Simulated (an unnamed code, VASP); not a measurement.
## One calculation of MgCO2, two programs

INCAR

```
  PREC = Accurate
  ENCUT = 520
  EDIFF = 1E-7
  ISMEAR = 0
  SIGMA = 0.05
  LREAL = False
  LASPH = True
  NELM = 100
  ALGO = Normal
  ISIF = 2
  LWAVE = False
  LCHARG = False
  LDIPOL = True
  IDIPOL = 3
  DIPOL = 0.5 0.5 0.320
  GGA = PE
  IVDW = 12
  NBANDS = 17
```

Contents of KPOINTS:

```
Automatic mesh
0
Gamma
  9 9 1
```

File POSCAR:

```
MgCO2
1.0
    3.2945171172      0.0000000000      0.0000000000
   -1.6472585586      2.8531355167      0.0000000000
    0.0000000000      0.0000000000     19.1500000000
Mg O C
1 2 1
Direct
    0.3333333333      0.6666666667      0.2088772846
    0.6666666667      0.3333333333      0.2088772846
    0.6666666667      1.3333333333      0.4020887728
    0.6666666667      1.3333333333      0.4621409922
```

Input for the unnamed code:

```yaml
crystal:
  lattice:
    - [3.2945171172, 0.0, 0.0]
    - [-1.6472585586, 2.8531355167, 0.0]
    - [0.0, 0.0, 19.15]
  atoms:
    - { symbol: Mg, position: [0.3333333333, 0.6666666667, 0.2088772846] }
    - { symbol: O, position: [0.6666666667, 0.3333333333, 0.2088772846] }
    - { symbol: O, position: [0.6666666667, 1.3333333333, 0.4020887728] }
    - { symbol: C, position: [0.6666666667, 1.3333333333, 0.4621409922] }
basis:
  ecutwfc: 420
kpoints:
  mp_grid: { grid: [9, 9, 1] }
hamiltonian:
  xc: pbe
  pseudopotentials: { kind: paw, paw: { folder: soft_1 } }
  dispersion: d3bj
scf:
  occupations: { method: gaussian, width: 0.05 }
output:
  forces: true
  eigenvalues: true
efield:
  axis: 3
  dipole_correction: true
  ramp_width: 0.04
```

Alike in both runs: task single point; functional PBE; dispersion D3(BJ); k mesh 9 × 9 × 1; occupations gaussian, width 0.05 eV; no spin polarisation.

|  | VASP | unnamed code |
| --- | --- | --- |
| version | VASP 6.6.1 | unnamed code |
| potentials or method | VASP PAW PBE potentials, release 64 (Mg, O, C) | scalar-relativistic, plane waves, PAW |
| plane-wave cutoff (eV) | 520 | 420 |
| valence electrons in the cell | 18 | 26 |

|  | VASP | unnamed code | unnamed code less VASP |
| --- | --- | --- | --- |
| gap on the k mesh at the Fermi level (eV) | 1.80 | 1.86 | +0.058 |
| least direct gap on the mesh (eV) | 1.89 | 1.95 | +0.058 |
| rms of the force components (eV/Å) | 0.296 | 0.627 | +0.3312 |

Atom by atom the forces differ by 0.331 eV/Å (rms over components). One of these differences is far larger than is usual between the two programs; its cause wasn't traced. The two sets of potentials don't hold the same shells in valence.

Caveats: the standard files for N, O and F lose accuracy on very short bonds.

Time and hardware:

|  | unnamed code | VASP |
| --- | --- | --- |
| wall time | 4.9 s | not given |
| run on | 1 thread | 1 core |
| processor | Intel Xeon Platinum 8259CL (Skylake/Cascade Lake) | AMD EPYC 9R45 (Zen 5) |
| launch command | `dft run input.yaml --threads 1 --pin off --max-ram 3072MiB --backend cpu --events-out ev --progress --plain --runs-dir out` | `mpirun -np 1 vasp_std > vasp.out` |

Each time is that of a single run on a host shared with other jobs, which can slow it. A run may also have computed things that aren't shown. The unnamed code was a development build. These times show the scale of the cost.
